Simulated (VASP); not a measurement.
# TiSn (C2/m) in VASP: density of states with PBE

Aim: the density of states of TiSn with PBE.

Program: VASP 6.6.1. These are calculated values, not measurements. Logs are shortened: lines on timing, memory, paths and dates and some standing lists are left out, and cuts for length are marked.

## (1) Starting point

Symmetry: C2/m, No. 12, monoclinic system. The conventional cell has a = 4.800 Å, b = 4.030 Å, c = 4.124 Å, α = 90.00°, β = 95.19°, γ = 90.00°. Ti (site symmetry 2/m) has 8 Sn at 2.88 to 3.30 Å and 4 Ti at 3.13 Å as nearest neighbours. Around Sn (site symmetry 2/m) lie 8 Ti at 2.88 to 3.30 Å and 4 Sn at 3.13 Å.

The cell was built by a generator and needn't be a form met in nature.

## (2) Density of states, PBE

File POSCAR:

```
TiSn                                    
1.0
    2.4002440570     -2.0147823325      0.0009034318
    2.4002440570      2.0147823325      0.0009034318
   -0.3743171468      0.0000000000      4.1065223309
  Ti              Sn            
     1     1
Direct
     0.5000000000000000    0.5000000000000000    0.0000000000000000
     1.0000000000000000    0.0000000000000000    0.5000000000000000
```

File INCAR.step1:

```
PREC     = Accurate       # precision mode
ENCUT    = 520            # plane-wave cutoff, eV
EDIFF    = 1E-6           # SCF threshold, eV
ISMEAR   = 0              # smearing method
SIGMA    = 0.1            # smearing width, eV
LREAL    = False          # projectors in reciprocal space
LASPH    = True           # aspherical terms in the spheres
NELM     = 60             # most SCF steps
ALGO     = Normal         # electronic algorithm
ISIF     = 2              # what is computed and relaxed
LWAVE    = False          # write WAVECAR
LCHARG   = True           # write CHGCAR
LMAXMIX  = 4              # l up to which the mixer works
GGA      = PE             # functional
NBANDS   = 20             # bands
KPAR     = 8
```

File KPOINTS.step1:

```
Automatic mesh
0
Gamma
  12 12 8
```

File INCAR.step2:

```
PREC     = Accurate       # precision mode
ENCUT    = 520            # plane-wave cutoff, eV
EDIFF    = 1E-6           # SCF threshold, eV
ISMEAR   = -5             # smearing method
SIGMA    = 0.1            # smearing width, eV
LREAL    = False          # projectors in reciprocal space
LASPH    = True           # aspherical terms in the spheres
NELM     = 60             # most SCF steps
ALGO     = Normal         # electronic algorithm
ISIF     = 2              # what is computed and relaxed
LWAVE    = False          # write WAVECAR
LCHARG   = False          # write CHGCAR
LMAXMIX  = 4              # l up to which the mixer works
GGA      = PE             # functional
LORBIT   = 10             # projections on sites
NBANDS   = 20             # bands
KPAR     = 8            
NEDOS    = 1001           # points of the DOS
ICHARG   = 11             # starting density
```

File KPOINTS.step2:

```
Automatic mesh
0
Gamma
  18 18 12
```

Potentials or basis: VASP PAW PBE potentials, release 64 (Ti_sv, Sn_d).

Run with:

```sh
> cat potpaw_PBE.64/Ti_sv/POTCAR potpaw_PBE.64/Sn_d/POTCAR > POTCAR
> cp INCAR.step1 INCAR
> cp KPOINTS.step1 KPOINTS
> mpirun -np 8 vasp_std > vasp.out
> cp INCAR.step2 INCAR
> cp KPOINTS.step2 KPOINTS
> mpirun -np 8 vasp_std > vasp.out
```

OUTCAR:

```text
PREC = Accurate
   ENCUT = 520
   EDIFF = 1E-6
   ISMEAR = -5
   LREAL = False
   LASPH = True
   NELM = 60
   ISIF = 2
   GGA = PE
   LORBIT = 10
   ICHARG = 11

 ion  position               nearest neighbor table
   1  0.500  0.500  0.000-   2 2.88   2 2.88   2 2.88   2 2.88   2 3.02   2 3.02   2 3.30   2 3.30

   2  0.000  0.000  0.500-   1 2.88   1 2.88   1 2.88   1 2.88   1 3.02   1 3.02   1 3.30   1 3.30

  LATTYP: Found a base centered monoclinic cell.
 ALAT       =     4.8004884540
 B/A-ratio  =     0.8394072194
 C/A-ratio  =     0.8589848580
 COS(beta)  =    -0.0904006840

  Lattice vectors:

 A1 = (   2.4002440570,  -2.0147823325,   0.0009034318)
 A2 = (   2.4002440570,   2.0147823325,   0.0009034318)
 A3 = (  -0.3743171468,   0.0000000000,   4.1065223309)

Analysis of symmetry for initial positions (statically):
=====================================================================
 Subroutine PRICEL returns:
 Original cell was already a primitive cell.

 Routine SETGRP: Setting up the symmetry group for a
 base centered monoclinic supercell.

 Subroutine GETGRP returns: Found  4 space group operations
 (whereof  4 operations were pure point group operations)
 out of a pool of  4 trial point group operations.

The static configuration has the point symmetry C_2h.

Analysis of symmetry for dynamics (positions and initial velocities):
=====================================================================
 Subroutine PRICEL returns:
 Original cell was already a primitive cell.

 Routine SETGRP: Setting up the symmetry group for a
 base centered monoclinic supercell.

 Subroutine GETGRP returns: Found  4 space group operations
 (whereof  4 operations were pure point group operations)
 out of a pool of  4 trial point group operations.

The dynamic configuration has the point symmetry C_2h.

 Subroutine INISYM returns: Found  4 space group operations
 (whereof  4 operations are pure point group operations),
 and found     1 'primitive' translations

----------------------------------------------------------------------------------------

                                     Primitive cell

  volume of cell :      39.7194

  direct lattice vectors                    reciprocal lattice vectors
     2.400244057 -2.014782332  0.000903432     0.208305003 -0.248165766  0.018987388
     2.400244057  2.014782332  0.000903432     0.208305003  0.248165766  0.018987388
    -0.374317147  0.000000000  4.106522331    -0.000091654  0.000000000  0.243506698

  length of vectors
     3.133770923  3.133770923  4.123546893     0.324557765  0.324557765  0.243506715

  position of ions in fractional coordinates (direct lattice)
     0.500000000  0.500000000  0.000000000
     0.000000000  0.000000000  0.500000000

  ion indices of the primitive-cell ions
   primitive index   ion index
                 1           1
                 2           2

----------------------------------------------------------------------------------------

 KPOINTS: Automatic mesh

Automatic generation of k-mesh.
 Grid dimensions read from file:
 generate k-points for:   18   18   12

 Generating k-lattice:

  Cartesian coordinates                     Fractional coordinates (reciprocal lattice)
     0.011572500 -0.013786987  0.001054855     0.055555556 -0.000000000  0.000000000
     0.011572500  0.013786987  0.001054855    -0.000000000  0.055555556  0.000000000
    -0.000007638  0.000000000  0.020292225     0.000000000  0.000000000  0.083333333

  Length of vectors
     0.018030987  0.018030987  0.020292226

  Shift w.r.t. Gamma in fractional coordinates (k-lattice)
     0.000000000  0.000000000  0.000000000

 TETIRR: Found   5832 inequivalent tetrahedra from    23328

 Subroutine IBZKPT returns following result:
 ===========================================

 Found   1037 irreducible k-points:

 Following reciprocal coordinates:
            Coordinates               Weight
  0.000000  0.000000  0.000000      1.000000
  0.055556  0.000000  0.000000      4.000000
  0.111111  0.000000  0.000000      4.000000
  0.166667 -0.000000 -0.000000      4.000000
  0.222222 -0.000000 -0.000000      4.000000
  0.277778  0.000000  0.000000      4.000000
[... 16 lines left out ...]
 -0.277778  0.055556  0.000000      4.000000
 -0.222222  0.055556  0.000000      4.000000
 [... further k-points ...]
   k-points           NKPTS =   1037   k-points in BZ     NKDIM =   1037   number of bands    NBANDS=     20
   number of dos      NEDOS =   1001   number of ions     NIONS =      2
   total plane-waves  NPLWV =  18432
   dimension x,y,z NGX =    24 NGY =   24 NGZ =   32
   dimension x,y,z NGXF=    48 NGYF=   48 NGZF=   64
   ions per type =               1   1
   NGX,Y,Z   is equivalent  to a cutoff of  12.73, 12.73, 12.90 a.u.
   NGXF,Y,Z  is equivalent  to a cutoff of  25.46, 25.46, 25.80 a.u.
 SYSTEM =  unknown system
   PREC   = accura    normal or accurate (medium, high low for compatibility)
   ISTART =      0    job   : 0-new  1-cont  2-samecut
   ICHARG =     11    charge: 1-file 2-atom 10-const
   ISPIN  =      1    spin polarized calculation?
   LNONCOLLINEAR =      F non collinear calculations
   LSORBIT =      F    spin-orbit coupling
   LASPH  =      T    aspherical Exc in radial PAW
   ENCUT  =  520.0 eV  38.22 Ry    6.18 a.u.   5.83  5.83  7.67*2*pi/ulx,y,z
   NELM   =     60;   NELMIN=  2; NELMDL=  0     # of ELM steps
   EDIFF  = 0.1E-05   stopping-criterion for ELM
   LREAL  =      F    real-space projection
   EDIFFG = 0.1E-04   stopping-criterion for IOM
   NSW    =      0    number of steps for IOM
   IBRION =     -1    ionic relax: 0-MD 1-quasi-New 2-CG
   NFREE  =      0    steps in history (QN), initial steepest desc. (CG)
   ISIF   =      2    stress and relaxation
   ISYM   =      2    0-nonsym 1-usesym 2-fastsym
   POTIM  = 0.5000    time-step for ionic-motion
   TEBEG  =    0.0;   TEEND  =   0.0 temperature during run
   PSTRESS=    0.0 pullay stress
   NELECT =      26.0000    total number of electrons
   NUPDOWN=      -1.0000    fix difference up-down
   EMIN   =  10.00;   EMAX   =-10.00  energy-range for DOS
   EFERMI =   0.00;   METHOD = LEGACY
   ISMEAR =    -5;   SIGMA  =   0.10  broadening in eV -4-tet -1-fermi 0-gaus
   EFERMI_NEDOS =   21; number of points for ismear=-14 and -15
   IALGO  =     38    algorithm
   IMIX   =      4    mixing-type and parameters
     AMIX     =   0.40;   BMIX     =  1.00
     AMIX_MAG =   1.60;   BMIX_MAG =  1.00
  volume/ion in A,a.u.               =      19.86       134.02
  Fermi-wavevector in a.u.,A,eV,Ry     =   1.421450  2.686152 27.490864  2.020522
  Thomas-Fermi vector in A             =   2.542259
   LORBIT       =     10    0 simple, 1 ext, 2 COOP (PROOUT), +10 PAW based schemes
   GGA     = PE    functional components
   LHFCALC =     F    Hartree Fock is set to
   AEXX    =    0.0000 exact exchange contribution
   IVDW    =     0    specifies the selected vdW correction
   LEPSILON=     F    determine dielectric tensor
   LRPA    =     F    only Hartree local field effects (RPA)
 non-spin polarized calculation
 Fermi weights with tetrahedron method with Bloechl corrections
  energy-cutoff  :      520.00
  volume of cell :       39.72
 maximum number of plane-waves:      1087

 number of electron      26.0000007 magnetization

 Free energy of the ion-electron system (eV)
  ---------------------------------------------------
  ext. energy  EPLUGINS =         0.00000000
  ---------------------------------------------------
  free energy    TOTEN  =       -12.10834537 eV

  energy without entropy =      -12.10834537  energy(sigma->0) =      -12.10834537

 E-fermi :   9.7645     XC(G=0): -11.3902

 val. band max:        9.8172583314   @ k =  -0.2778  -0.3889   0.4167
 cond. band min:       9.6752570717   @ k =  -0.1667   0.1667   0.4167
 fundamental gap:     -0.1420012597
 Fermi energy:         9.7645490211

 k-point     1 :       0.0000    0.0000    0.0000
  band No.  band energies     occupation
      1     -47.3811      2.00000
      2     -23.7801      2.00000
      3     -23.5404      2.00000
      4     -23.4631      2.00000
      5     -11.8196      2.00000
      6     -11.6382      2.00000
[... 12 lines left out ...]
     19      14.8951      0.00000
     20      19.6199      0.00000

 k-point     2 :       0.0556    0.0000    0.0000
  band No.  band energies     occupation
      1     -47.3806      2.00000
      2     -23.7796      2.00000
      3     -23.5428      2.00000
      4     -23.4659      2.00000
      5     -11.8139      2.00000
      6     -11.6357      2.00000
[... 12 lines left out ...]
     19      14.8991      0.00000
     20      19.8137      0.00000

 k-point     3 :       0.1111    0.0000    0.0000
  band No.  band energies     occupation
      1     -47.3791      2.00000
      2     -23.7781      2.00000
      3     -23.5511      2.00000
      4     -23.4727      2.00000
      5     -11.7987      2.00000
      6     -11.6278      2.00000
[... 12 lines left out ...]
     19      15.0045      0.00000
     20      20.0063      0.00000

 k-point     4 :       0.1667   -0.0000   -0.0000
  band No.  band energies     occupation
      1     -47.3769      2.00000
      2     -23.7758      2.00000
      3     -23.5670      2.00000
      4     -23.4799      2.00000
      5     -11.7785      2.00000
      6     -11.6135      2.00000
[... 429 lines left out ...]
 k-point    23 :      -0.2778    0.0556    0.0000
  band No.  band energies     occupation
      1     -47.3706      2.00000
      2     -23.7696      2.00000
      3     -23.6195      2.00000
      4     -23.4923      2.00000
      5     -11.7389      2.00000
      6     -11.5797      2.00000
[... 12 lines left out ...]
     19      15.4864      0.00000
     20      18.9041      0.00000

 k-point    24 :      -0.2222    0.0556    0.0000
  band No.  band energies     occupation
      1     -47.3735      2.00000
      2     -23.7726      2.00000
      3     -23.5925      2.00000
      4     -23.4896      2.00000
      5     -11.7529      2.00000
      6     -11.5947      2.00000
[... 12 lines left out ...]
     19      15.3568      0.00000
     20      19.8531      0.00000

 [... further k-points ...]

------------------------ aborting loop because EDIFF is reached ----------------------------------------

  FORCE on cell =-STRESS in cart. coord.  units (eV):
  Direction    XX          YY          ZZ          XY          YZ          ZX
  --------------------------------------------------------------------------------------
  -------------------------------------------------------------------------------------
  Total        0.0460980     -0.0555890     -0.0086850      0.0000000      0.0000000      0.0197611
  in kB        1.8594745     -2.2423159     -0.3503322      0.0000000      0.0000000      0.7971095
  external PRESSURE =      -0.2443912 kB  Pullay stress =       0.0000000 kB

 VOLUME and BASIS-vectors are now :
 -----------------------------------------------------------------------------
  energy-cutoff  :      520.00
  volume of cell :       39.72
      direct lattice vectors                 reciprocal lattice vectors
     2.400244057 -2.014782332  0.000903432     0.208305003 -0.248165766  0.018987388
     2.400244057  2.014782332  0.000903432     0.208305003  0.248165766  0.018987388
    -0.374317147  0.000000000  4.106522331    -0.000091654  0.000000000  0.243506698

 POSITION                                       TOTAL-FORCE (eV/Angst)
 -----------------------------------------------------------------------------------
      2.40024      0.00000      0.00090        -0.000000      0.000000      0.000000
     -0.18716      0.00000      2.05326         0.000000     -0.000000      0.000000
 -----------------------------------------------------------------------------------
    total drift:                               -0.000000     -0.000000     -0.000000

  FREE ENERGIE OF THE ION-ELECTRON SYSTEM (eV)
  ---------------------------------------------------
  free  energy   TOTEN  =       -12.1083453717 eV

  energy  without entropy=      -12.1083453717  energy(sigma->0) =      -12.10834537

 total charge

# of ion       s       p       d       tot
------------------------------------------
    1        2.160   6.079   1.948  10.188
    2        1.156   1.276  10.009  12.440
--------------------------------------------------
tot          3.316   7.355  11.958  22.628
```

Run time: 40 s. Hardware: 8 MPI ranks of Intel Xeon Platinum 8559C (Emerald Rapids), shared host; peak memory 0.83 GiB.

What came out:

- Valence electrons inside the program's atomic spheres: Ti 10.19; Sn 12.44

States per cell in windows of 1 eV (zero at the Fermi level; states under -8 eV left out):
| from (eV) | total | Ti1_d | Sn2_p | Sn2_s | Sn2_d | Ti1_p | Ti1_s |
| --- | --- | --- | --- | --- | --- | --- | --- |
| -8.0 | 0.58 | 0.02 | 0.03 | 0.31 | 0.00 | 0.01 | 0.01 |
| -7.0 | 0.26 | 0.01 | 0.02 | 0.13 | 0.00 | 0.00 | 0.00 |
| -6.0 | 0.25 | 0.01 | 0.05 | 0.06 | 0.00 | 0.00 | 0.02 |
| -5.0 | 0.51 | 0.03 | 0.15 | 0.02 | 0.00 | 0.01 | 0.03 |
| -4.0 | 0.95 | 0.11 | 0.28 | 0.03 | 0.01 | 0.03 | 0.04 |
| -3.0 | 1.49 | 0.34 | 0.39 | 0.03 | 0.02 | 0.05 | 0.02 |
| -2.0 | 1.01 | 0.34 | 0.20 | 0.03 | 0.02 | 0.02 | 0.01 |
| -1.0 | 2.02 | 1.14 | 0.13 | 0.03 | 0.04 | 0.03 | 0.02 |
| 0.0 | 2.34 | 1.58 | 0.09 | 0.02 | 0.06 | 0.03 | 0.02 |
| 1.0 | 3.06 | 2.30 | 0.09 | 0.05 | 0.05 | 0.03 | 0.03 |
| 2.0 | 2.04 | 1.30 | 0.17 | 0.14 | 0.03 | 0.03 | 0.03 |
| 3.0 | 0.96 | 0.42 | 0.18 | 0.06 | 0.03 | 0.03 | 0.02 |
| 4.0 | 1.22 | 0.42 | 0.23 | 0.04 | 0.07 | 0.05 | 0.07 |
| 5.0 | 1.25 | 0.29 | 0.26 | 0.03 | 0.09 | 0.07 | 0.07 |
| 6.0 | 1.18 | 0.22 | 0.30 | 0.02 | 0.08 | 0.07 | 0.05 |
| 7.0 | 0.79 | 0.14 | 0.15 | 0.01 | 0.07 | 0.06 | 0.04 |

Caveat: tetrahedron occupations give inexact forces and stress in metals.
